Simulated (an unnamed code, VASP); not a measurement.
**MgF2 (1T-MgF2, 1 layer) in two plane-wave programs**

Aim: how closely do two programs agree when they are given the same cell, functional and k mesh? Of the first pair: The structure shown is the start of the unnamed-code relaxation below; VASP solves that cell, so the two are compared at the walk's first step.

Method: plane waves, with VASP 6.6.1 beside it; PBE, in the unnamed code.

## (1) Starting point

The cell holds 3 atoms: 2 F and 1 Mg. Its edges and angles: a = 3.100 Å, b = 3.100 Å, c = 23.789 Å, α = 90.0°, β = 90.0°, γ = 120.0°. Vacuum lies along c.

## (2) the unnamed code: relaxation, PBE

The unnamed code runs on its default PAW (the set named soft_2) files.

The two programs are compared at the cell with which this relaxation starts, whose forces are those of its first step.

Contents of input.yaml:

```yaml
crystal:
  lattice:
    - [3.1, 0.0, 0.0]
    - [-1.55, 2.6846787517, 0.0]
    - [0.0, 0.0, 23.788854382]
  atoms:
    - { symbol: F, position: [0.6666666667, 0.3333333333, 0.462401418] }
    - { symbol: Mg, position: [0.0, 0.0, 0.5] }
    - { symbol: F, position: [0.3333333333, 0.6666666667, 0.537598582] }
kpoints:
  mp_grid: { grid: [12, 12, 1] }
hamiltonian:
  xc: pbe
scf:
  occupations: { method: fermi_dirac, width: 0.05 }
  convergence: { dr2_threshold: 1.0e-08 }
efield:
  axis: 3
  dipole_correction: true
  ramp_position: 0.97
  ramp_width: 0.04
relax:
  f_tol: 0.01
  cell: { fix: [c, alpha, beta] }
output:
  write_potential: true
  write_density: true
  volumetric_format: npy
```

Launch:

```console
$ dft run input.yaml --threads 4 --pin off --max-ram 8192MiB --backend cpu --events-out ev --progress --plain --runs-dir out
```

Numbers of over 12 decimals in the logs are rounded to 6 here.

Log:

```text
Warning: relax.cell: scf.convergence.dr2_threshold = 1e-8 eV is looser than the 3e-10 eV advised for a relaxation that steers and ends on the stress (1e-10 eV for each atom of the cell: 3). What an SCF threshold leaves in a stress goes as its square root, and in the free energy as the threshold itself, and one threshold admits the most on a small cell: [figures from the program's tests cut] Set scf.convergence.dr2_threshold to 3e-10 eV or tighter. The threshold is an SCF's pass mark: one that does not reach it within its budget of iterations ends unconverged, or closes short of it on a stop that the run arms, and scf.convergence.dr2_threshold's page says what that costs each kind of run
Engine: dft, aarch64-unknown-linux-gnu
Pseudopotentials: kind: paw
Pseudopotential: F, paw, valence charge 7, recommended cutoff 420 eV (normal), F.paw
Pseudopotential: Mg, paw, valence charge 10, recommended cutoff 420 eV (normal), Mg.paw
Functional definition: PBE
  parameter kappa = 0.804
  parameter beta = 0.066725
  exchange = pbe_x(kappa = kappa, mu = beta*pi^2/3)
  correlation = pbe_c(beta = beta)
Crystal: 3 atoms, lattice volume = 197.983 Å³
Basis set: ecut = 420 eV, 3847 PW (Γ), exchange–correlation on 48×48×320 points (8 copies of the dense FFT grid, shifted against one another)
Bands: 16, of which v1, the nominal top of the filled ones, is band 12 counted from 1 (11 counted from 0)
Symmetry: 6 space group operations
k-points: 19 of 144 (time reversal used)
Non-local potential: F, projectors of the file, l = 0: 2, l = 1: 2, l = 2: 1
Non-local potential: Mg, projectors of the file, l = 0: 3, l = 1: 2, l = 2: 1
PAW form: soft (Blöchl's): semilocal exchange-correlation on the pseudo side does not see the compensation charge
PAW one-centre angular grid: F, 110 points (default); XC on 64 Gauss nodes
PAW one-centre angular grid: Mg, 110 points (default); XC on 64 Gauss nodes
Initial density: superposition of atomic densities (neutral atoms: chi_scale 0, normalization atom), corrected by the library's trained network
Initial wavefunctions: pseudopotential atomic-orbital guess
Functional: x = pbe(κ = 0.804, μ = 0.219515), c = pbe(β = 0.066725)
SCF iter   1: F=—  HF=-3545.213343 eV  |F-HF|=—  |Δ(HF+E_count)|=         —  Δρ=6.55e-4  dr2=1.78e-3  ethr=1.77e-3  p=0.000 e·Å  D=4.25e-7 V/Å  ΔV_dip=-0.00 eV  dr2_dipole=1.76e-11  V_vac-E_F(+/−)=5.41/5.41 eV  ⟨swp⟩=7.1  Hψ=1808  notcnv=0
efield: sawtooth ramp at fractional position 0.9700 (set: `efield.ramp_position`, or a place that a band, a saddle search or an elastic batch's reference lends), width 0.0400; the density the first Hamiltonian is built on has a dipole p = 0.000 e·Å; the dipole correction subtracts the counter field D = 4.25e-7 V/Å, which shifts the + side's vacuum level by -0.00 eV against the − side's; the planar-averaged density in the ramp window peaks in size at 8.5e-7 e/Å³
preconditioner: auto → none  [insulator: Δε(μ)=7.483 eV  Ē_g=17.509 eV  σ=0.050 eV  W_gap=1.00  n_scr=14 (ndim 8)  ℏωp=10.6 eV  f_vac=0.807  D(μ)=0.00/eV (n_scr^D=0)  ε∞_Penn≈1.4]
SCF iter   2: F=—  HF=-3545.214382 eV  |F-HF|=—  |Δ(HF+E_count)|=   1.04e-3  Δρ=4.29e-4  dr2=3.26e-4  ethr=7.42e-6  p=0.000 e·Å  D=3.26e-6 V/Å  ΔV_dip=-0.00 eV  dr2_dipole=2.73e-11  V_vac-E_F(+/−)=5.57/5.57 eV  ⟨swp⟩=3.6  Hψ=860  notcnv=0
SCF iter   3: F=—  HF=-3545.214331 eV  |F-HF|=—  |Δ(HF+E_count)|=   5.10e-5  Δρ=2.66e-4  dr2=1.02e-4  ethr=1.36e-6  p=-0.000 e·Å  D=-1.23e-6 V/Å  ΔV_dip=0.00 eV  dr2_dipole=3.49e-11  V_vac-E_F(+/−)=5.67/5.67 eV  ⟨swp⟩=2.1  Hψ=496  notcnv=0
SCF iter   4: F=—  HF=-3545.214315 eV  |F-HF|=—  |Δ(HF+E_count)|=   1.59e-5  Δρ=3.83e-5  dr2=4.72e-6  ethr=4.26e-7  p=0.000 e·Å  D=1.87e-6 V/Å  ΔV_dip=-0.00 eV  dr2_dipole=1.76e-12  V_vac-E_F(+/−)=5.69/5.69 eV  ⟨swp⟩=2.2  Hψ=451  notcnv=0
SCF iter   5: F=—  HF=-3545.214512 eV  |F-HF|=—  |Δ(HF+E_count)|=   1.97e-4  Δρ=7.54e-6  dr2=5.82e-8  ethr=1.97e-8  p=0.000 e·Å  D=6.33e-7 V/Å  ΔV_dip=-0.00 eV  dr2_dipole=1.53e-12  V_vac-E_F(+/−)=5.71/5.71 eV  ⟨swp⟩=2.0  Hψ=473  notcnv=0
SCF iter   6: F=-3545.214512 eV  HF=-3545.214512 eV  |F-HF|=6.58e-10  |Δ(HF+E_count)|=   4.75e-7  Δρ=1.97e-6  dr2=3.90e-9  ethr=4.17e-11  p=0.000 e·Å  D=2.16e-6 V/Å  ΔV_dip=-0.00 eV  dr2_dipole=4.15e-12  V_vac-E_F(+/−)=5.71/5.71 eV  ⟨swp⟩=10.0  Hψ=2023  notcnv=0
SCF 1 converged in 6 iterations: F = -3545.214512 eV  dr2 = 3.90e-9
  greatest PAW one-centre occupation: 1.000 electrons in one spin orbital (limit 2), on the Mg atom at site 1 (counted from 0), in its partial waves of l = 0
[...]
SCF iter   4: F=—  HF=-3545.241643 eV  |F-HF|=—  |Δ(HF+E_count)|=   2.02e-5  Δρ=8.61e-6  dr2=1.00e-7  ethr=7.01e-9  p=0.000 e·Å  D=1.05e-6 V/Å  ΔV_dip=-0.00 eV  dr2_dipole=8.85e-16  V_vac-E_F(+/−)=5.93/5.93 eV  ⟨swp⟩=2.5  Hψ=461  notcnv=0
SCF iter   5: F=-3545.241643 eV  HF=-3545.241643 eV  |F-HF|=2.67e-9  |Δ(HF+E_count)|=   4.63e-8  Δρ=1.32e-6  dr2=1.78e-9  ethr=4.17e-11  p=0.000 e·Å  D=1.08e-6 V/Å  ΔV_dip=-0.00 eV  dr2_dipole=3.25e-16  V_vac-E_F(+/−)=5.93/5.93 eV  ⟨swp⟩=7.4  Hψ=2086  notcnv=0
SCF 4 converged in 5 iterations: F = -3545.241643 eV  dr2 = 1.78e-9
relax step   4: F+E_penalty+E_count = -3545.24164296 eV  Δ(F+E_penalty+E_count) = +2.548e-4 eV  max|allowed force component| = 4.527e-3 eV/Å  Δτ_max = 0.0006 Å  P = +0.006 GPa  Ω = 199.131 Å³  energy of the carried Pulay correction = -8.537e-4 eV  fix = [c, alpha, beta]  reactions: c -0.021 GPa  (5 SCF iters, accepted)
Initial wavefunctions: pseudopotential atomic-orbital guess (no wavefunctions were taken with the density)
iter 1 solved again at ethr=1.82e-7 eV; its pass at ethr=3.10e-3 eV (dr2=4.36e-5 eV) is discarded
SCF iter   1: F=—  HF=-3545.242454 eV  |F-HF|=—  |Δ(HF+E_count)|=         —  Δρ=3.03e-5  dr2=2.53e-7  ethr=1.82e-7  p=0.000 e·Å  D=1.08e-6 V/Å  ΔV_dip=-0.00 eV  dr2_dipole=1.14e-15  V_vac-E_F(+/−)=5.93/5.93 eV  ⟨swp⟩=4.2  Hψ=2863  notcnv=0
efield: sawtooth ramp at fractional position 0.9700 (set: `efield.ramp_position`, or a place that a band, a saddle search or an elastic batch's reference lends), width 0.0400; the density the first Hamiltonian is built on has a dipole p = 0.000 e·Å; the dipole correction subtracts the counter field D = 1.08e-6 V/Å, which shifts the + side's vacuum level by -0.00 eV against the − side's; the planar-averaged density in the ramp window peaks in size at 5.7e-7 e/Å³
preconditioner: auto → none  [insulator: Δε(μ)=7.440 eV  Ē_g=17.573 eV  σ=0.050 eV  W_gap=1.00  n_scr=14 (ndim 8)  ℏωp=10.5 eV  f_vac=0.805  D(μ)=0.00/eV (n_scr^D=0)  ε∞_Penn≈1.4]
SCF iter   2: F=—  HF=-3545.242470 eV  |F-HF|=—  |Δ(HF+E_count)|=   1.55e-5  Δρ=1.29e-5  dr2=8.48e-8  ethr=1.05e-9  p=0.000 e·Å  D=1.10e-6 V/Å  ΔV_dip=-0.00 eV  dr2_dipole=1.33e-14  V_vac-E_F(+/−)=5.93/5.93 eV  ⟨swp⟩=2.7  Hψ=596  notcnv=0
SCF iter   3: F=—  HF=-3545.242489 eV  |F-HF|=—  |Δ(HF+E_count)|=   1.87e-5  Δρ=6.66e-6  dr2=1.22e-8  ethr=3.53e-10  p=0.000 e·Å  D=1.02e-6 V/Å  ΔV_dip=-0.00 eV  dr2_dipole=6.88e-17  V_vac-E_F(+/−)=5.93/5.93 eV  ⟨swp⟩=2.0  Hψ=420  notcnv=0
iter 4 met the thresholds in force, and the SCF goes on: an eigenvalue changes by 7.87 meV, over its tolerance of 3.16 meV (output.eigenvalues, Limitations)
SCF iter   4: F=-3545.242498 eV  HF=-3545.242498 eV  |F-HF|=2.21e-7  |Δ(HF+E_count)|=   9.64e-6  Δρ=4.00e-7  dr2=9.50e-11  ethr=4.17e-11  p=0.000 e·Å  D=1.00e-6 V/Å  ΔV_dip=-0.00 eV  dr2_dipole=8.32e-15  V_vac-E_F(+/−)=5.93/5.93 eV  ⟨swp⟩=14.5  Hψ=2401  notcnv=0
SCF iter   5: F=-3545.242498 eV  HF=-3545.242498 eV  |F-HF|=7.31e-9  |Δ(HF+E_count)|=   2.14e-7  Δρ=1.07e-7  dr2=1.04e-11  ethr=1.00e-12  p=0.000 e·Å  D=1.13e-6 V/Å  ΔV_dip=-0.00 eV  dr2_dipole=1.23e-14  V_vac-E_F(+/−)=5.93/5.93 eV  ⟨swp⟩=7.5  Hψ=1954  notcnv=0
SCF 5 converged in 5 iterations: F = -3545.242498 eV  dr2 = 1.04e-11
relax step   5: F+E_penalty+E_count = -3545.24249837 eV  Δ(F+E_penalty+E_count) = -8.554e-4 eV  max|allowed force component| = 4.517e-3 eV/Å  Δτ_max = 0.0000 Å  P = +0.015 GPa  Ω = 199.131 Å³  fix = [c, alpha, beta]  reactions: c -0.008 GPa  stress off target by 2.70e-2 GPa on what of the cell is left free  SCF on the basis re-selected at this cell (its energy is not comparable with the rows above)  (5 SCF iters)
basis re-selected at this cell: Δ(F+E_penalty+E_count) = -8.554e-4 eV, ΔP = +0.010 GPa vs the last step (what re-selecting the basis moved, of the pressure what is left beyond the Pulay correction that the steps carried, after the strain that the cell walked since its last selection, with what the two solves' SCF thresholds leave and, on support functions, any second-order correction that the steps lacked; it is no m [...]
WARN: The output density's exchange-correlation potential varies sharply where the density is thin. Do not read a vacuum level from v_tot or v_xc, or from such a field of the output density. On a cell that repeats whose density bears no net charge and no dipole along the vacuum's axis use v_es (v_loc + v_h of the components); under efield.dipole_correction with no amplitude use v_es + v_field, which holds any externa [...]
SCF converged after 5 iterations
an eigenvalue changed by more than its tolerance at an iteration that met the thresholds in force, so the SCF went on 1 time: the last check found none over its tolerance
Free energy (F): -3545.242498 eV
Harris-Foulkes:  -3545.242498 eV  (|F-HF|=7.31e-9)
Internal energy: -3545.242498 eV  (E = F + TS)
E sigma→0 (E₀):  -3545.242498 eV
Fermi energy:    -3.976192 eV
Dipole field:    D = 0.000001 V/Å  (p = 0.000001 e·Å, saw-weighted, corrected)
Work function:   Φ+ = 5.9306 eV   Φ− = 5.9307 eV
Levels:          The Fermi level and band energies are counted from a zero that moves with the ramp; work functions are not
--- Per-component energies (eV) ---
  E_band       = -646.792767
  E_kinetic    = 492.416314
  E_local      = -21677.862791  (includes V_loc(G=0)·N_el)
  E_nonlocal   = 241.634055
  E_hartree    = 10350.610623
  E_xc         = -190.099521
  E_vxc        = -243.890316  (∫ρ·V_xc dr)
  E_paw        = -693.729416  (= ΣΔE_a)
  E_vpaw       = -160.315307  (= ΣTr[D̂ρ^β])
  E_aug_tail   = 0.004184  (compensation charges beyond the density's cutoff)
  E_efield     = 0.000000  (sawtooth field / dipole correction)
  E_vefield    = -0.000006  (∫n·V_field dr)
  E_ewald      = 7931.784053
  E_smearing   = -0.000000  (= −TS)
  E_closure    = 0.000000  (closes the sum)
  Σ components = -3545.242498   (vs F -3545.242498, Δ=0.00e0)
--- Forces (eV/Å), atoms counted from 1 ---
  atom   1  F      0.00000000    -0.00000000     0.00451686
  atom   2  Mg     0.00000000    -0.00000000    -0.00000127
  atom   3  F      0.00000000     0.00000000    -0.00451544
  max |Σ_I F_I| component: 1.50e-7 eV/Å
--- Stress (GPa, compression-positive) ---
        0.027004       0.000000       0.000000
        0.000000       0.027004       0.000000
        0.000000       0.000000      -0.007644
  P = ⅓ Tr σ = 0.0155 GPa (0.155 kbar)
--- Band table (eV; the first three rows and the last of 19) ---
  k-point 0: bands = [... 8 lower, -8.8206, -8.1813, -8.1813, -8.0277, -0.3502, 1.1890, 1.9345, 2.3963]
  k-point 1: bands = [... 8 lower, -8.8455, -8.2832, -8.1935, -7.9483, -0.1180, 1.3284, 2.0802, 2.5423]
  k-point 2: bands = [... 8 lower, -8.9117, -8.4930, -8.2277, -7.8368, 0.5159, 1.7416, 2.5165, 2.9773]
  k-point 18: bands = [... 8 lower, -9.9355, -8.8270, -8.0484, -8.0484, 5.7200, 6.3015, 6.3015, 6.5710]
--- Relaxed structure (4 steps of the walk, 4 accepted, 1 SCFs on fresh bases) ---
  F+E_penalty+E_count = -3545.24249837 eV   max|allowed force component| = 4.517e-3 eV/Å   (the final SCF, on the basis selected at the relaxed cell)
  cell:  # Å, volume = 199.1315 Å³
    - [3.108980, 3.3231445975852683e-19, 0]
    - [-1.554490, 2.692455, 0]
    - [0, 0, 23.788854382]
  atoms:
    - { symbol: F, position: [0.666667, 0.333333, 0.460363] }
    - { symbol: Mg, position: [0, 0, 0.500000] }
    - { symbol: F, position: [0.333333, 0.666667, 0.539637] }
```

It took 6.1 s on 4 threads of Arm Neoverse V2, shared host; peak memory 0.43 GiB.

(Part 1 of 2 ends here.)

[Lines on the potential files, build, host, timing and source positions are cut from VASP's logs without a mark.]

[Logs are printed without paths, hosts, clocks, repeated set-up lines and the standing remarks that a program may print on its own settings, such as how far it seeks lower states.]

[Hosts, paths, dates, database ids (printed as entryN), source tags and the programs' standing remarks are cut or masked in the printed files.]

[VASP runs that did not converge can be left out without a line of their own.]
